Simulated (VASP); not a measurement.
Set up this calculation in VASP 6.6.1, as the native input.

```yaml
Task: single point
Functional: PBE
Potentials_or_basis: VASP PAW PBE potentials, release 64 (Ga_d, F)
Cutoff: 520 eV
k_mesh: 9 × 9 × 7
Occupations: fermi-dirac, width 0.05 eV
Spin: no spin polarisation
Further_INCAR_settings: ALGO = Normal; EDIFF = 1e-07; NBANDS = 17
```

The structure of GaF lies in POSCAR:

```
GaF
1.0
    2.8876551000      0.0000000000      0.0000000000
    0.0000000000      2.8876551000      0.0000000000
    0.0000000000      0.0000000000      3.9161309000
Ga F
1 1
Direct
    0.0000000000      0.0000000000      0.0000000000
    0.5000000000      0.5000000000      0.5000000000
```

The cell was built by a generator and needn't be a form met in nature.

One way to write it, as run:

INCAR

```
ALGO = Normal ; EDIFF = 1E-7
ENCUT = 520 ; GGA = PE
ISIF = 2 ; ISMEAR = -1
LASPH = T ; LCHARG = F
LREAL = F ; LWAVE = F
NBANDS = 17 ; NELM = 80
PREC = Accurate ; SIGMA = 0.05
```

KPOINTS

```
k-points
0
Gamma
  9 9 7
```

Potentials or basis: VASP PAW PBE potentials, release 64 (Ga_d, F).

Launch:

```sh
$ cat potpaw_PBE.64/Ga_d/POTCAR potpaw_PBE.64/F/POTCAR > POTCAR
$ mpirun -np 1 vasp_std > vasp.out
```

It gave:

| Quantity | Value |
| --- | --- |
| Pressure | -3.9 GPa |
| Band gap on the k mesh | 0.32 eV, indirect (least direct gap 1.57 eV) |

Caveat: an odd mesh through Γ misses points on the zone boundary, where band edges often lie.

Wall time 17 s on 1 thread of AMD EPYC 9R45 96-Core Processor (Zen 5) (shared host), peak memory 0.13 GiB.
